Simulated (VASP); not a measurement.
A convergence study with VASP on As (space group R-3m): a few settings are varied, all else stays as given below, so the limit is that of these other settings.

```xyz
2
Lattice="3.6988 -1.8894 0.0000 3.6988 1.8894 0.0000 2.7336 0.0000 3.1270" Properties=species:S:1:pos:R:3 pbc="T T T"
As     2.3476     0.0000     0.7246
As     7.8314     0.0000     2.4172
```

The numbers are results of PBE GGA, VASP's PBE PAW potentials (set 64) (plane waves; VASP 6.6.1), not measurements. The last row used: 300 eV cut-off, 18×18×18 Γ-centred mesh, Gaussian smearing of 0.010 eV, potentials As.

```csv
setting,E (eV/atom),pressure (GPa),largest force (eV/Å),irreducible k-points
SIGMA = 1.0,-4.6490,1.24,0.040,580
SIGMA = 0.5,-4.6628,1.09,0.173,580
SIGMA = 0.3,-4.6644,1.14,0.207,580
SIGMA = 0.2,-4.6645,1.17,0.220,580
SIGMA = 0.1,-4.6647,1.20,0.228,580
SIGMA = 0.05,-4.6647,1.21,0.229,580
SIGMA = 0.02,-4.6647,1.21,0.230,580
SIGMA = 0.01,-4.6647,1.21,0.231,580
```

Left out are rungs that failed or repeat a setting and relaxations that didn't move; long series are thinned to 24 rows.

The structure is a typed As crystal (space group no. 166). The cell was not relaxed at this level.
